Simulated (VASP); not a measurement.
Wanted: the native input for a VASP 6.6.1 run.

* Task: single point
* Functional: PBEsol
* Potentials or basis: VASP PAW PBE potentials, release 64 (Rb_sv, Au, As, Ge_d)
* Cutoff: 520 eV
* k mesh: 3 × 3 × 2
* Occupations: fermi-dirac, width 0.05 eV
* Spin: no spin polarisation
* Dipole correction: no
* Further INCAR settings: ALGO = Fast; EDIFF = 1e-06; NBANDS = 52

The structure of Rb3GeAs2Au3 (a cell with a defect) lies in POSCAR:

```
Rb3GeAs2Au3
1.0
    3.2892130000      5.7556160000     -0.1696800000
   -3.3352720000      5.7822090000     -0.1041780000
   -3.3934220000      1.7588380000      7.0938750000
Rb Au As Ge
3 3 2 1
Direct
    0.4860155465      1.0081457650      0.5274031087
    0.0934456149      0.8241377962      0.2705109519
    0.8781784896      0.1570746714      0.7371123753
    0.4844277487      0.5436059403      0.9815547187
    0.9670703623      0.5172194830      0.0137995652
    0.5566880986      0.9538307190      0.9668676165
    0.2396326609      0.5209727681      0.7478391952
    0.7425193704      0.4878041486      0.2566302828
    0.4173769627      0.1704551417      0.1543207625
```

The cell was built by a generator and needn't be a form met in nature.

The input as run:

INCAR

```
SYSTEM = Rb3GeAs2Au3
  PREC = Accurate
  ENCUT = 520
  EDIFF = 1E-6
  ISMEAR = -1
  SIGMA = 0.05
  LREAL = .FALSE.
  LASPH = .TRUE.
  NELM = 100
  ALGO = Fast
  ISIF = 2
  LWAVE = .FALSE.
  LCHARG = .TRUE.
  GGA = PS
  LELF = .TRUE.
  LVHAR = .TRUE.
  NBANDS = 52
```

KPOINTS

```
regular mesh
0
G
  3 3 2
  0 0 0
```

Potentials or basis: VASP PAW PBE potentials, release 64 (Rb_sv, Au, As, Ge_d).

Launch:

```bash
$ cat potpaw_PBE.64/Rb_sv/POTCAR potpaw_PBE.64/Au/POTCAR potpaw_PBE.64/As/POTCAR potpaw_PBE.64/Ge_d/POTCAR > POTCAR
$ mpirun -np 1 vasp_std > vasp.out
```

Results of the run:

- Pressure: 0.4 GPa
- Largest force: 2.075 eV/Å
- Band gap on the k mesh: none (metal or under the smearing width)

Caveat: the k mesh is coarse (spacing up to 0.44 Å⁻¹), so the values aren't converged; the PAW data sets were made with another functional, which shifts forces and pressure a little.

Wall time 28 min on 1 thread of Intel(R) Xeon(R) Platinum 8259CL CPU @ 2.50GHz (Skylake/Cascade Lake) (shared host), peak memory 0.47 GiB.
